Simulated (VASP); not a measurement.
NaF (rock salt) is relaxed at rising pressure, each step from the one before. Symmetry mostly holds the structure type, and other phases were not tried. The mesh follows the cell, and a change of mesh leaves a small step in the series.

Here is the system:

NaF is taken in the cubic space group Fm-3m (No. 225), the rock salt structure, Pearson symbol cF8. Lattice parameters: a = 4.630 Å, b = 4.630 Å, c = 4.630 Å, α = 90.00°, β = 90.00°, γ = 90.00°. Na on 4a sees 6 F at 2.315 Å (octahedral). F on 4b has 6 Na at 2.315 Å (octahedral). (Neighbours: up to the widest gap in distance over summed covalent radii, below 1.35, at either atom; cation-cation and far metal-metal contacts left out.)
(The calculation used a cell of 2 atoms; values per cell refer to that cell.)

These are PBEsol GGA, VASP's PBE PAW potentials (set 64) (plane waves; VASP) values and carry that method's errors. Numerical set-up: 620 eV cut-off, 10×10×10 Γ-centred mesh, Gaussian smearing of 0.050 eV, potentials Na_pv F.

```
P (GPa)  V (Å³/atom)  H − H(0) (eV/atom)  space group  gap on the mesh (eV)    k-mesh
-------  -----------  ------------------  -----------  --------------------  --------
0              12.41               0.000        Fm-3m                  6.18  10×10×10
5              11.36               0.372        Fm-3m                  6.66  10×10×10
10             10.74               0.718        Fm-3m                  7.00  10×10×10
20              9.80               1.359        Fm-3m                  7.62  11×11×11
30              9.18               1.953        Fm-3m                  8.10  11×11×11
45              8.52               2.782        Fm-3m                  8.71  11×11×11
```

Pressures at which the relaxation failed are left out.
